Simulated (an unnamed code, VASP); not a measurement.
# Ga2FeN2: VASP beside the unnamed code

```
Ga Fe N
1.0
     4.68062    0.00000    0.00000
     0.00000    4.68062    0.00000
     0.00000    0.00000    4.78052
Ga Fe N
2 1 2
Cartesian
  0.0000 2.3403 2.3903
  2.3403 0.0000 2.3903
  0.0000 0.0000 2.3903
  0.0000 0.0000 4.2053
  0.0000 0.0000 0.5752
```

Alike in both runs: functional PBE; k mesh 8 × 8 × 6; occupations gaussian, width 0.1 eV; no spin polarisation.

The unnamed code relaxed the structure, and its values are those at the end. VASP's run is a single point on that final structure, the one shown.

|  | VASP | unnamed code |
| --- | --- | --- |
| version | VASP 6.6.1 | unnamed code |
| potentials or method | VASP PAW PBE potentials, release 64 (Ga_d, Fe, N) | scalar-relativistic, plane waves, PAW |
| plane-wave cutoff (eV) | 520 | 420 |
| valence electrons in the cell | 44 | 52 |

```csv
,VASP,unnamed code,unnamed code less VASP
gap on the k mesh at the Fermi level (eV),none,none,-
pressure (GPa),0.6,0.0,-0.55
rms of the force components (eV/Å),0.248,0.000,-0.2473
```

A gap of «none» marks a metal or a gap that the smearing closes. One of these differences is far larger than is usual between the two programs; its cause wasn't traced. The two sets of potentials don't hold the same shells in valence.

Caveats: the standard files for N, O and F lose accuracy on very short bonds; the run has no spin polarisation. Spin polarisation is off, so any magnetic state and its effect on volume and gap are missing.

How long it took:

- unnamed code: 119 s of wall time on 1 thread of an Intel Xeon at 2.5 GHz (Skylake/Cascade Lake), started by `dft run input.yaml --threads 1 --pin off --max-ram 2560MiB --backend cpu --events-out ev --progress --plain --runs-dir out`.

Each time is that of a single run on a shared host, so it is rough. The unnamed code's time covers its whole relaxation, of 5 steps. The unnamed code was a development build.
